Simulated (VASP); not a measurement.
Input of a VASP 6.6.1 run:

Contents of INCAR:

```
SYSTEM = Cu5C2
ALGO = Normal ; EDIFF = 1E-6
ENCUT = 520 ; ISIF = 2
ISMEAR = -1 ; LASPH = .TRUE.
LCHARG = .FALSE. ; LREAL = .FALSE.
LWAVE = .FALSE. ; NELM = 80
PREC = Accurate ; SIGMA = 0.05
```

File KPOINTS:

```
k-points
0
G
  12 12 1
  0 0 0
```

POSCAR

```
Cu5C2
1.0
    2.5560000000      0.0000000000      0.0000000000
   -1.2780000000      2.2135609321      0.0000000000
    0.0000000000      0.0000000000     23.9480000000
Cu C
5 2
Direct
    0.0000000000      0.0000000000      0.2714214131
    0.3333333333      0.6666666667      0.3585685652
    0.6666666667      0.3333333333      0.4457157174
    0.0000000000      0.0000000000      0.5328628696
    0.3333333333      0.6666666667      0.6200100217
    0.3333333333      0.6666666667      0.7285785869
    0.6666666667      0.3333333333      0.7285785869
```

Potentials or basis: VASP PAW LDA potentials, release 64 (Cu, C).

The run is started by

```console
$ cat potpaw_LDA.64/Cu/POTCAR potpaw_LDA.64/C/POTCAR > POTCAR
$ mpirun -np 1 vasp_std > vasp.out
```

Problem. Predict the band gap on the k mesh.

Solution. None (metal or under the smearing width).

Problem. Predict the largest force.

Solution. 0.521 eV/Å.

Forces in eV/Å, atoms in the order of the input:
```
Cu   0.000  0.000  0.480
Cu   0.000  0.000  0.002
Cu   0.000  0.000  0.021
Cu   0.000  0.000  0.078
Cu   0.000  0.000 -0.521
C    0.000  0.000 -0.125
C    0.000  0.000  0.064
```

Time and hardware: the LDA single point behind this (7 atoms in its input) took 2.2 min (wall time) on one MPI rank of Intel Xeon 6975P-C (Granite Rapids). The host was shared with other jobs, which can slow a run.
